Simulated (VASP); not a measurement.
Data:

```
SrS
1.0
    0.00000     2.98841     2.98841
    2.98841     0.00000     2.98841
    2.98841     2.98841     0.00000
Sr S
1 1
Cartesian
  0.00000   0.00000   0.00000
  2.98841   2.98841   2.98841
```

All values below come from PBEsol GGA with spin-orbit coupling, VASP's PBE PAW potentials (set 64) (plane waves; VASP). Settings: 400 eV cut-off, 7×7×7 Γ-centred mesh, Gaussian smearing of 0.050 eV, potentials Sr_sv S.

**Question.** Give the energies of bands 11 to 23 at the high-symmetry points, in eV from the valence-band maximum.

**Answer.** 
```tsv
band	Γ	X	U	L	W
11	-0.11	-1.51	-1.52	-2.69	-1.42
12	-0.11	-1.51	-1.52	-2.69	-1.42
13	0.00	-0.57	-1.39	-1.20	-1.24
14	0.00	-0.57	-1.39	-1.20	-1.24
15	0.00	-0.47	-0.86	-1.16	-1.20
16	0.00	-0.47	-0.86	-1.16	-1.20
17	3.56	2.24	3.59	5.23	4.77
18	3.56	2.24	3.59	5.23	4.77
19	4.27	6.11	6.66	6.37	4.80
20	4.27	6.11	6.66	6.37	4.80
21	4.27	6.41	7.13	7.03	6.63
22	4.27	6.41	7.14	7.03	6.63
23	4.29	7.77	7.43	7.05	7.20
```

The gap is indirect, 2.24 eV, from the valence maximum at Γ to the conduction minimum at X.

The compound is SrS in the rock salt structure. It was relaxed first.
